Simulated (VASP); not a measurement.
These are PBEsol GGA, VASP's PBE PAW potentials (set 64) (plane waves; VASP) values and carry that method's errors.

VASP ran on this input.

**INCAR**
```
PREC  =  Accurate
LATTICE_CONSTRAINTS  =  .FALSE. .FALSE. .TRUE.
LREAL  =  .FALSE.   ! projection in real space or not
EDIFFG  =  -0.01
ALGO  =  Normal   ! blocked Davidson
GGA  =  PS   ! PBEsol
ENCUT  =  620   ! plane-wave cut-off (eV)
LWAVE  =  .FALSE.
ISIF  =  3
LASPH  =  .TRUE.   ! aspherical one-centre terms
LMAXMIX  =  4   ! l cut-off of mixed one-centre charges
LCHARG  =  .FALSE.
ISMEAR  =  0   ! Gaussian
NSW  =  30
SIGMA  =  0.05   ! width (eV)
EDIFF  =  1E-6   ! SCF stop (eV)
SYSTEM  =  BaTiO3
IBRION  =  2   ! conjugate gradients
NELM  =  100
```

**POSCAR**
```
BaTiO3
1
    3.9683730565     0.0000000000     0.0000000000
    0.0000000000     3.9686508919     0.0000000000
    0.0000000000     0.0000000000     4.0643651111
Ba Ti O
1 1 3
Direct
  0.0000000000   0.0000000000   0.0051546163
  0.5000000000   0.5000000000   0.5219889447
  0.5000000000   0.5000000000   0.9749010097
  0.0000000000   0.5000000000   0.4867379302
  0.5000000000   0.0000000000   0.4875934992
```

**KPOINTS**
```
Automatic mesh
0
gamma
 6 6 6
```

POTCAR, in this order: Ba_sv Ti_sv O (PBE.64 set). Program: vasp_std.

Output of the run:

**OSZICAR**
```
       N       E                     dE             d eps       ncg     rms          rms(c)
DAV:   1     0.491646526852E+03    0.49165E+03   -0.23511E+04  3072   0.206E+03
DAV:   2     0.487749296304E+01   -0.48677E+03   -0.47857E+03  3696   0.527E+02
DAV:   3    -0.497271064417E+02   -0.54605E+02   -0.53801E+02  4520   0.158E+02
DAV:   4    -0.519980828499E+02   -0.22710E+01   -0.22696E+01  4408   0.308E+01
DAV:   5    -0.520735320000E+02   -0.75449E-01   -0.75445E-01  4312   0.420E+00    0.239E+01
DAV:   6    -0.421990033295E+02    0.98745E+01   -0.69191E+01  4864   0.776E+01    0.103E+01
DAV:   7    -0.421667708769E+02    0.32232E-01   -0.11104E+01  3976   0.247E+01    0.687E+00
DAV:   8    -0.420171085176E+02    0.14966E+00   -0.13957E+00  4096   0.119E+01    0.233E+00
DAV:   9    -0.420185235678E+02   -0.14151E-02   -0.20880E-01  3744   0.350E+00    0.995E-01
DAV:  10    -0.420134475010E+02    0.50761E-02   -0.86884E-02  4240   0.247E+00    0.591E-01
DAV:  11    -0.420098391112E+02    0.36084E-02   -0.33873E-02  4560   0.134E+00    0.158E-01
DAV:  12    -0.420094726505E+02    0.36646E-03   -0.27438E-03  3720   0.494E-01    0.360E-02
DAV:  13    -0.420095670083E+02   -0.94358E-04   -0.84657E-04  4256   0.256E-01    0.776E-02
DAV:  14    -0.420094766332E+02    0.90375E-04   -0.46674E-04  4240   0.169E-01    0.648E-03
DAV:  15    -0.420094774812E+02   -0.84791E-06   -0.14380E-05  3560   0.284E-02    0.496E-03
DAV:  16    -0.420094775894E+02   -0.10824E-06   -0.78753E-07  2160   0.919E-03
   1 F= -.42009478E+02 E0= -.42009478E+02  d E =-.420095E+02
```

OUTCAR:
```
------------------------ aborting loop because EDIFF is reached ----------------------------------------
  FORCE on cell =-STRESS in cart. coord.  units (eV):
  Direction    XX          YY          ZZ          XY          YZ          ZX
  --------------------------------------------------------------------------------------
  Total       -0.0725051     -0.0624660     -0.0162748      0.0000000      0.0000000      0.0000000
  in kB       -1.8148097     -1.5635302     -0.4073595      0.0000000      0.0000000      0.0000000
  external PRESSURE =      -1.2618998 kB  Pullay stress =       0.0000000 kB
  volume of cell :       64.01
      direct lattice vectors                 reciprocal lattice vectors
     3.968373056  0.000000000  0.000000000     0.251992438  0.000000000  0.000000000
     0.000000000  3.968650892  0.000000000     0.000000000  0.251974796  0.000000000
     0.000000000  0.000000000  4.064365111     0.000000000  0.000000000  0.246040888
 POSITION                                       TOTAL-FORCE (eV/Angst)
 -----------------------------------------------------------------------------------
      0.00000      0.00000      0.02095         0.000000      0.000000      0.006739
      1.98419      1.98433      2.12155         0.000000      0.000000     -0.005854
      1.98419      1.98433      3.96235         0.000000      0.000000     -0.002469
      0.00000      1.98433      1.97828         0.000000      0.000000      0.009210
      1.98419      0.00000      1.98176         0.000000      0.000000     -0.007626
 -----------------------------------------------------------------------------------
    total drift:                                0.000000     -0.000000      0.000049
  FREE ENERGIE OF THE ION-ELECTRON SYSTEM (eV)
  ---------------------------------------------------
  free  energy   TOTEN  =       -42.0094775894 eV

  energy  without entropy=      -42.0094775894  energy(sigma->0) =      -42.00947759

 reached required accuracy - stopping structural energy minimisation
```
(Selected blocks of OUTCAR.)

The compound is BaTiO3 in a nearly tetragonal perovskite structure: a and b, and the heights of the two oxygens beside Ti, differ slightly, so the symmetry is Pmm2 and the XX and YY stresses are unequal. This periodic bulk cell, without surfaces, stands for a film held at an in-plane strain of +0 % and +0 %; only its c axis and atoms may relax.
